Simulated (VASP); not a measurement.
VASP runs on Y (space group P6_3/mmc) share one base input (PBE GGA, plane waves, VASP's PBE PAW potentials (set 64)) and change the settings named in each case.

### POSCAR
```
Y
5.9832210
  0.6195731363   0.0000000000   0.0000000000
 -0.3097866517   0.5365661740   0.0000000000
  0.0000000000   0.0000000000   1.0000000000
Y
2
Cartesian
 -0.0000003655   0.3577109615   0.2500000000
  0.3097868501   0.1788552125   0.7500000000
```

KPOINTS:
```
Automatic
0
G
 12 12 7
0 0 0
```

### INCAR
```
ENCUT=300   ! plane-wave cut-off (eV)
NELM=100   ! most electronic steps
ALGO=Normal   ! blocked Davidson
PREC=Accurate
LMAXMIX=4   ! l cut-off of mixed one-centre charges
LASPH=.TRUE.
ISMEAR=1
LWAVE=.FALSE.
SIGMA=0.2   ! width (eV)
LORBIT=11
ISIF=2   ! forces and stress, cell fixed
EDIFF=1E-6   ! SCF stop (eV)
SYSTEM=Y
ISPIN=2
LREAL=.FALSE.   ! projection in real space or not
GGA=PE
LCHARG=.FALSE.
```

POTCAR, in this order: Y_sv (PBE.64 set). Program: vasp_std. The INCAR's line for the spin-polarised start is left out here.

```csv
change,E (eV/atom),P (GPa),moment (μB),−TS (eV)
base run,-6.3995,-2.96,0.85,-0.0022
"EDIFF = 1E-09, ENCUT = 420, KPOINTS 17×17×10 Γ-centred mesh",-6.4013,-2.85,0.87,-0.0019
"ENCUT = 210, KPOINTS 8×8×8 Γ-centred mesh",-6.3888,-3.20,0.92,-0.0028
"ENCUT = 180, GGA removed, ISPIN removed, the spin start removed, KPOINTS 6×6×6 Γ-centred mesh shifted by (0.5, 0.5, 0.5), POTCAR Y_sv (LDA.64 set)",-6.8035,-7.88,-,-0.0099
"ENCUT = 180, GGA removed, ISMEAR = 0, SIGMA = 0.136, KPOINTS 1×1×1 Γ-centred mesh, POTCAR Y_sv (LDA.64 set)",-8.3540,2.54,0.00,-0.0002
"ENCUT = 150, GGA removed, ISMEAR = -1, ISPIN removed, the spin start removed, SIGMA = 0.5, KPOINTS 8×8×8 Γ-centred mesh, POTCAR Y_sv (LDA.64 set)",-6.8939,-13.43,-,-2.4227
"ENCUT = 150, GGA removed, ISPIN removed, the spin start removed, KPOINTS 4×4×4 Γ-centred mesh shifted by (0.5, 0.5, 0.5), POTCAR Y_sv (LDA.64 set)",-6.8291,-15.56,-,-0.0143
```
 Energies of different potentials or functionals have different zeros. At the lowest cut-offs (150 and 180 eV) the stress carries a large Pulay error, which pulls relaxed volumes low. A single k-point is far too few for this metal, so that row's energy, pressure and zero moment mean little. Moments and −TS are per cell of two atoms. The spin-polarised runs start ferromagnetic, and the base run keeps a moment, though real yttrium is a paramagnet without magnetic order; no non-magnetic PBE run was made to compare energies.

The structure comes from a computed database's Y entry; how it stands against other phases isn't given here. The cell was not relaxed at this level, and the base run's negative pressure shows that it is stretched, which favours a moment.
